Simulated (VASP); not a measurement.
Method: PBEsol GGA, VASP's PBE PAW potentials (set 64) (plane waves; VASP).

VASP ran on this input.

File POSCAR:
```
Si(100) slab
1
    3.8436492981     0.0000000000     0.0000000000
    0.0000000000     3.8436492981     0.0000000000
    0.0000000000     0.0000000000    25.8845756321
Si
8
Direct
  0.2500000000   0.5000000000   0.3172125818
  0.2500000000   0.0000000000   0.3691843057
  0.7500000000   1.0000000000   0.4216350015
  0.7500000000   0.5000000000   0.4736815782
  0.2500000000   0.5000000000   0.5263184218
  0.2500000000   1.0000000000   0.5783649985
  0.7500000000   1.0000000000   0.6308156943
  0.7500000000   0.5000000000   0.6827874182
```

**INCAR**
```
ALGO=Normal
DIPOL=0.5 0.5 0.5
EDIFF=1E-6
ENCUT=400
GGA=PS
IDIPOL=3
ISMEAR=1
LASPH=.True.
LCHARG=.False.
LDIPOL=.True.
LORBIT=11
LREAL=.False.
LVHAR=.True.
LWAVE=.False.
NELM=100
NELMIN=4
PREC=Normal
SIGMA=0.1
SYSTEM=Si(100) slab
```

### KPOINTS
```
Automatic mesh
0
Gamma
7 7 1
0 0 0
```

POTCAR, in this order: Si (PBE.64 set). Program: vasp_std. Read from the step before: WAVECAR.

Problem. Estimate the energy per atom (σ→0), band gap (on the k-mesh).

Solution. 
```
Item                                                        Result
------------------------  ----------------------------------------
energy per atom (σ→0)                       -503.5 kJ/mol of atoms
band gap (on the k-mesh)  none (metal, semimetal or under 0.01 eV)
```

**OSZICAR**
```
       N       E                     dE             d eps       ncg     rms          rms(c)
DAV:   1    -0.417483865506E+02   -0.41748E+02   -0.10058E-05   839   0.218E-02    0.348E-03
DAV:   2    -0.417483847112E+02    0.18394E-05   -0.81310E-06   702   0.183E-02    0.110E-03
DAV:   3    -0.417483848203E+02   -0.10919E-06   -0.11866E-06   521   0.662E-03    0.730E-04
DAV:   4    -0.417483848443E+02   -0.23970E-07   -0.21447E-07   396   0.292E-03
   1 F= -.41748385E+02 E0= -.41747539E+02  d E =-.253682E-02
```

The cell is a thin slab with vacuum, built from Si (diamond): (100) face. It is the unreconstructed 1×1 surface, run without spin polarisation. The real surface forms buckled dimers, which this cell is too small to hold and which open a gap, so the missing gap here belongs to the ideal 1×1 model.
